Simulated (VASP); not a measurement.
# Li (Fm-3m) in VASP: a series of runs, part 2 of 2

VASP 6.6.1. The steps go on from the part before.

## Step 4: Single point, LDA (20.51 Å³/atom)

This run uses another cell than the first one, of 20.51 Å³/atom.

Input file INCAR:

```
SYSTEM = Li
PREC     = Accurate       ! precision mode
ENCUT    = 520            ! plane-wave cutoff, eV
EDIFF    = 1E-6           ! SCF threshold, eV
ISMEAR   = -1             ! smearing method
SIGMA    = 0.1            ! smearing width, eV
LREAL    = .FALSE.        ! projectors in reciprocal space
LASPH    = .TRUE.         ! aspherical terms in the spheres
NELM     = 100            ! most SCF steps
ALGO     = Normal         ! electronic algorithm
ISIF     = 2              ! what is computed and relaxed
LWAVE    = .FALSE.        ! write WAVECAR
LCHARG   = .FALSE.        ! write CHGCAR
GGA      = CA             ! functional
NBANDS   = 8              ! bands
```

Input file KPOINTS:

```
regular mesh
0
G
  14 14 14
  0 0 0
```

Input file POSCAR:

```
Li
1.0
    0.0000000000      2.1725572079      2.1725572079
    2.1725572079      0.0000000000      2.1725572079
    2.1725572079      2.1725572079      0.0000000000
Li
1
Direct
    0.0000000000      0.0000000000      0.0000000000
```

Run with:

```
> cat potpaw_LDA.64/Li_sv/POTCAR > POTCAR
> mpirun -np 1 vasp_std > vasp.out
```

Wall time 12 s (1 thread of Intel Xeon Platinum 8259CL at 2.50GHz (Skylake/Cascade Lake), shared host); peak memory 0.12 GiB.

The run converged. Its results:

```
Free energy            : -2.0512 eV
Band gap on the k mesh : zero (an odd number of electrons rules out a gap without spin polarisation)
```

Levels at points of the mesh, in eV from the Fermi level:
| k point | band 1 | band 2 | band 3 | band 4 | band 5 |
| --- | --- | --- | --- | --- | --- |
| (0.00, 0.00, 0.00) | -45.64 | -3.47 | 14.01 | 14.01 | 14.01 |
| (0.50, 0.00, 0.00) | -45.62 | -0.01 | 2.94 | 12.33 | 12.33 |
| (0.50, 0.50, 0.00) | -45.61 | 1.50 | 4.73 | 8.27 | 8.27 |

Caveat: the cutoff is under 1.25 times the usual one of these potentials, so pressure, stress and relaxed cells hold a basis-set (Pulay) error.

## Step 5: Relaxation of cell and atoms, LDA

This run uses another cell than the first one, of 21.61 Å³/atom.

Input file INCAR:

```
ALGO     = Normal         # electronic algorithm
EDIFF    = 1E-6           # SCF threshold, eV
EDIFFG   = -0.01          # ionic threshold
ENCUT    = 600            # plane-wave cutoff, eV
GGA      = CA             # functional
IBRION   = 2              # ionic algorithm
ISIF     = 3              # what is computed and relaxed
ISMEAR   = -1             # smearing method
LASPH    = T              # aspherical terms in the spheres
LCHARG   = F              # write CHGCAR
LREAL    = F              # projectors in reciprocal space
LWAVE    = F              # write WAVECAR
NELM     = 80             # most SCF steps
NSW      = 80             # ionic steps
PREC     = Accurate       # precision mode
SIGMA    = 0.1            # smearing width, eV
```

Input file KPOINTS:

```
k-points
0
Gamma
  12 12 12
```

Input file POSCAR:

```
Li
1.0
    0.0000000000      2.2107204702      2.2107204702
    2.2107204702      0.0000000000      2.2107204702
    2.2107204702      2.2107204702      0.0000000000
Li
1
Direct
    0.0000000000      0.0000000000      0.0000000000
```

Potentials or basis: VASP PAW LDA potentials, release 64 (Li_sv).

Run with:

```
> cat potpaw_LDA.64/Li_sv/POTCAR > POTCAR
> mpirun -np 1 vasp_std > vasp.out
```

OUTCAR:

```text
EDIFF = 1E-6
   EDIFFG = -0.01
   ENCUT = 600
   GGA = CA
   IBRION = 2
   ISIF = 3
   ISMEAR = -1
   LASPH = T
   LREAL = F
   NELM = 80
   NSW = 80
   PREC = Accurate

 ion  position               nearest neighbor table
   1  0.000  0.000  0.000-

  LATTYP: Found a face centered cubic cell.
 ALAT       =     4.4214409404

  Lattice vectors:

 A1 = (   0.0000000000,   2.2107204702,   2.2107204702)
 A2 = (   2.2107204702,   0.0000000000,   2.2107204702)
 A3 = (   2.2107204702,   2.2107204702,   0.0000000000)

Analysis of symmetry for initial positions (statically):
=====================================================================
 Subroutine PRICEL returns:
 Original cell was already a primitive cell.

 Routine SETGRP: Setting up the symmetry group for a
 face centered cubic supercell.

 Subroutine GETGRP returns: Found 48 space group operations
 (whereof 48 operations were pure point group operations)
 out of a pool of 48 trial point group operations.

The static configuration has the point symmetry O_h .

Analysis of symmetry for dynamics (positions and initial velocities):
=====================================================================
 Subroutine PRICEL returns:
 Original cell was already a primitive cell.

 Routine SETGRP: Setting up the symmetry group for a
 face centered cubic supercell.

 Subroutine GETGRP returns: Found 48 space group operations
 (whereof 48 operations were pure point group operations)
 out of a pool of 48 trial point group operations.

The dynamic configuration has the point symmetry O_h .

 Subroutine INISYM returns: Found 48 space group operations
 (whereof 48 operations are pure point group operations),
 and found     1 'primitive' translations

----------------------------------------------------------------------------------------
[... 119 lines left out ...]
   IVDW    =     0    specifies the selected vdW correction
   LEPSILON=     F    determine dielectric tensor
   LRPA    =     F    only Hartree local field effects (RPA)
 conjugate gradient relaxation of ions
 non-spin polarized calculation
  energy-cutoff  :      600.00
  volume of cell :       21.61
 maximum number of plane-waves:       745
 NGX is ok and might be reduce to    28
   NGX = 13   NGY = 13   NGZ = 13

--------------------------------------- Ionic step        1  -------------------------------------------

 number of electron       2.9999999 magnetization

 Free energy of the ion-electron system (eV)
  ---------------------------------------------------
  ext. energy  EPLUGINS =         0.00000000
  ---------------------------------------------------
  free energy    TOTEN  =        -2.04170957 eV

  energy without entropy =       -2.02552615  energy(sigma->0) =       -2.03361786

------------------------ aborting loop because EDIFF is reached ----------------------------------------

  FORCE on cell =-STRESS in cart. coord.  units (eV):
  Direction    XX          YY          ZZ          XY          YZ          ZX
  --------------------------------------------------------------------------------------
  -------------------------------------------------------------------------------------
  Total       -0.2281637     -0.2281637     -0.2281637      0.0000000     -0.0000000      0.0000000
  in kB      -16.9170882    -16.9170882    -16.9170882      0.0000000     -0.0000000      0.0000000
  external PRESSURE =     -16.9170882 kB  Pullay stress =       0.0000000 kB
[... 162 lines left out ...]
--------------------------------------- Ionic step        6  -------------------------------------------

 number of electron       3.0000002 magnetization

 Free energy of the ion-electron system (eV)
  ---------------------------------------------------
  ext. energy  EPLUGINS =         0.00000000
  ---------------------------------------------------
  free energy    TOTEN  =        -2.05897203 eV

  energy without entropy =       -2.04334359  energy(sigma->0) =       -2.05115781

 E-fermi :   0.7965     XC(G=0):  -7.3542

 val. band max:        0.7752575398   @ k =   0.5000   0.0000   0.0000
 cond. band min:       0.8453196924   @ k =   0.5000   0.0833   0.0000
 fundamental gap:      0.0700621526
 Fermi energy:         0.7964978858

 k-point     1 :       0.0000    0.0000    0.0000
  band No.  band energies     occupation
      1     -44.6511      2.00000
      2      -2.7591      2.00000
      3      15.7966      0.00000
      4      15.7966      0.00000
      5      15.7966      0.00000
[... 177 lines left out ...]
 k-point    24 :      -0.4167    0.1667    0.0000
  band No.  band energies     occupation
      1     -44.6206      2.00000
      2       1.2975      0.01326
      3       4.3040      0.00000
      4      11.0941      0.00000
      5      12.6692      0.00000

 [... further k-points ...]

------------------------ aborting loop because EDIFF is reached ----------------------------------------

  FORCE on cell =-STRESS in cart. coord.  units (eV):
  Direction    XX          YY          ZZ          XY          YZ          ZX
  --------------------------------------------------------------------------------------
  -------------------------------------------------------------------------------------
  Total        0.0026626      0.0026626      0.0026626      0.0000000      0.0000000     -0.0000000
  in kB        0.2284702      0.2284702      0.2284702      0.0000000      0.0000000     -0.0000000
  external PRESSURE =       0.2284702 kB  Pullay stress =       0.0000000 kB
[... 16 lines left out ...]
  FREE ENERGIE OF THE ION-ELECTRON SYSTEM (eV)
  ---------------------------------------------------
  free  energy   TOTEN  =        -2.0589720276 eV

  energy  without entropy=       -2.0433435861  energy(sigma->0) =       -2.05115781

 reached required accuracy - stopping structural energy minimisation
```

Run time: 46 s. Hardware: 1 thread of Intel Xeon Platinum 8259CL at 2.50GHz (Skylake/Cascade Lake), shared host; peak memory 0.13 GiB.

Results:

```yaml
Free_energy: -2.0590 eV
Relaxed_volume: 18.67 Å³/atom
Relaxed_cell: a = 2.978 Å, b = 2.978 Å, c = 2.978 Å, α = 60.00°, β = 60.00°, γ = 60.00°
Space_group_after_relaxing_to_0.1_Å: Fm-3m (No. 225)
Energy_gained_by_relaxing: 17.3 meV/atom
Ionic_steps: 6
Pressure_after_relaxing: 0.0 GPa
Band_gap_on_the_k_mesh: zero (an odd number of electrons rules out a gap without spin polarisation)
```

Step by step:
| step | energy change (eV) | largest force (eV/Å) | pressure (GPa) | volume (Å³) |
| --- | --- | --- | --- | --- |
| 1 | 0.0000 | 0.0000 | -1.69 | 21.61 |
| 2 | -0.0068 | 0.0000 | -1.39 | 20.90 |
| 3 | -0.0160 | 0.0000 | -0.53 | 19.42 |
| 4 | -0.0047 | 0.0000 | 2.18 | 16.66 |
| 5 | -0.0172 | 0.0000 | -0.09 | 18.78 |
| 6 | -0.0173 | 0.0000 | 0.02 | 18.67 |

Final structure:
```
CELL_PARAMETERS angstrom
0.00000 2.10564 2.10564
2.10564 0.00000 2.10564
2.10564 2.10564 0.00000
ATOMIC_POSITIONS crystal
Li 0.00000 0.00000 0.00000
```

Caveat: the cutoff is under 1.25 times the usual one of these potentials, so pressure, stress and relaxed cells hold a basis-set (Pulay) error.

## Step 6: Summary

```csv
task,cell,k mesh,cutoff (eV),gap on the mesh (eV)
single point,"a = 2.995 Å, angles 60.0°, 1 atom",14 × 14 × 14,520,none
single point,"a = 3.034 Å, angles 60.0°, 1 atom",14 × 14 × 14,520,none
single point,"a = 3.072 Å, angles 60.0°, 1 atom",14 × 14 × 14,520,none
relaxation of cell and atoms,"relaxed from a = 3.126 Å, angles 60.0°, 1 atom",12 × 12 × 12,600,none
```

Alike in all rows: level LDA; potentials or basis VASP PAW LDA potentials, release 64 (Li_sv); no spin polarisation; smearing fermi-dirac 0.1 eV.

Caveats: the cutoff is under 1.25 times the usual one of these potentials, so pressure, stress and relaxed cells hold a basis-set (Pulay) error.

Total energies depend on the potentials used, so only differences within one code and one set of settings carry meaning.
